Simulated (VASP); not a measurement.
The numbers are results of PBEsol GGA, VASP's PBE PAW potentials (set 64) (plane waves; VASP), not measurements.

A VASP calculation is set up with these files.

### POSCAR
```
AgNO3
1
    2.5221601190     1.4561697013     2.7225486396
   -2.5221601190     1.4561697013     2.7225486396
    0.0000000000    -2.9123394027     2.7225486396
Ag N O
1 1 3
Direct
  0.9932660671   0.9932660671   0.9932660671
  0.5566478333   0.5566478333   0.5566478333
  0.4358268831   0.4358268831   0.8798123336
  0.8798123336   0.4358268831   0.4358268831
  0.4358268831   0.8798123336   0.4358268831
```

**KPOINTS**
```
Automatic mesh
0
Gamma
7 7 7
0 0 0
```

**INCAR**
```
! general
SYSTEM  =AgNO3
PREC    =Accurate
ENCUT   =520
LREAL   =.False.
LASPH   =.True.

! electronic loop
EDIFF   =1E-7
NELM    =100
ALGO    =Normal
LMAXMIX =4

! smearing
ISMEAR  =0
SIGMA   =0.01

! functional
GGA     =PS

! ions
ISIF    =2

! output
LWAVE   =.False.
LCHARG  =.False.

! other
LCALCPOL=.True.
DIPOL   =0.123 0.137 0.151
```

POTCAR, in this order: Ag N O (PBE.64 set). Program: vasp_std.

Output of the run:

OSZICAR:
```
       N       E                     dE             d eps       ncg     rms          rms(c)
DAV:   1     0.241435661171E+03    0.24144E+03   -0.18687E+04  1872   0.155E+03
DAV:   2    -0.150687923219E+02   -0.25650E+03   -0.24491E+03  2117   0.358E+02
DAV:   3    -0.302494463507E+02   -0.15181E+02   -0.15040E+02  2203   0.961E+01
DAV:   4    -0.304525735491E+02   -0.20313E+00   -0.20272E+00  2334   0.113E+01
DAV:   5    -0.304566903364E+02   -0.41168E-02   -0.41162E-02  2148   0.158E+00    0.113E+01
DAV:   6    -0.283721116562E+02    0.20846E+01   -0.10000E+01  1993   0.269E+01    0.583E+00
DAV:   7    -0.282465000500E+02    0.12561E+00   -0.10279E+00  2048   0.865E+00    0.359E+00
DAV:   8    -0.282096636230E+02    0.36836E-01   -0.18439E-01  2372   0.361E+00    0.942E-01
DAV:   9    -0.282051644905E+02    0.44991E-02   -0.16857E-02  2201   0.148E+00    0.274E-01
DAV:  10    -0.282056738309E+02   -0.50934E-03   -0.36885E-03  2123   0.479E-01    0.889E-02
DAV:  11    -0.282056896823E+02   -0.15851E-04   -0.17935E-04  2223   0.133E-01    0.213E-02
DAV:  12    -0.282057034966E+02   -0.13814E-04   -0.34205E-05  2068   0.504E-02    0.616E-03
DAV:  13    -0.282057051375E+02   -0.16409E-05   -0.26057E-06  2258   0.152E-02    0.208E-03
DAV:  14    -0.282057053553E+02   -0.21780E-06   -0.24353E-07  1730   0.443E-03    0.959E-04
DAV:  15    -0.282057053878E+02   -0.32464E-07   -0.47365E-08  1499   0.163E-03
   1 F= -.28205705E+02 E0= -.28205705E+02  d E =-.106270E-12
```

File OUTCAR:
```
------------------------ aborting loop because EDIFF is reached ----------------------------------------
  FORCE on cell =-STRESS in cart. coord.  units (eV):
  Direction    XX          YY          ZZ          XY          YZ          ZX
  --------------------------------------------------------------------------------------
  Total       -3.3003688     -3.3003682     -1.2454145     -0.0000000      0.0000000      0.0000000
  in kB      -88.1376590    -88.1376442    -33.2592895     -0.0000000      0.0000000      0.0000000
  external PRESSURE =     -69.8448642 kB  Pullay stress =       0.0000000 kB
  volume of cell :       59.99
      direct lattice vectors                 reciprocal lattice vectors
     2.522160119  1.456169701  2.722548640     0.198242767  0.114455524  0.122434299
    -2.522160119  1.456169701  2.722548640    -0.198242767  0.114455524  0.122434299
     0.000000000 -2.912339403  2.722548640     0.000000000 -0.228911049  0.122434299
 POSITION                                       TOTAL-FORCE (eV/Angst)
 -----------------------------------------------------------------------------------
      0.00000     -0.00000      8.11265         0.000000     -0.000000      0.149068
      0.00000     -0.00000      4.54650         0.000000     -0.000000      4.713773
      0.00000     -1.29304      4.76845         0.000000      1.796195     -1.620947
      1.11980      0.64652      4.76845        -1.555550     -0.898097     -1.620947
     -1.11980      0.64652      4.76845         1.555550     -0.898097     -1.620947
 -----------------------------------------------------------------------------------
    total drift:                                0.000000     -0.000006      0.000666
  FREE ENERGIE OF THE ION-ELECTRON SYSTEM (eV)
  ---------------------------------------------------
  free  energy   TOTEN  =       -28.2057053878 eV

  energy  without entropy=      -28.2057053878  energy(sigma->0) =      -28.20570539

            Ionic dipole moment: p[ion]=(     1.20055     2.07941    20.90887 ) |e| Angst

 Total electronic dipole moment: p[elc]=(    -0.00000    -0.00000     1.57298 ) |e| Angst
```
(Selected blocks of OUTCAR.)

The structure comes from a computed database's AgNO3 entry (R3m); how it stands against other phases isn't given here. It was relaxed first, which changed the volume by -10 %. The atoms were then moved part of the way towards a centrosymmetric arrangement, as one point on a path for the polarisation, so this isn't the relaxed structure and the forces are large.
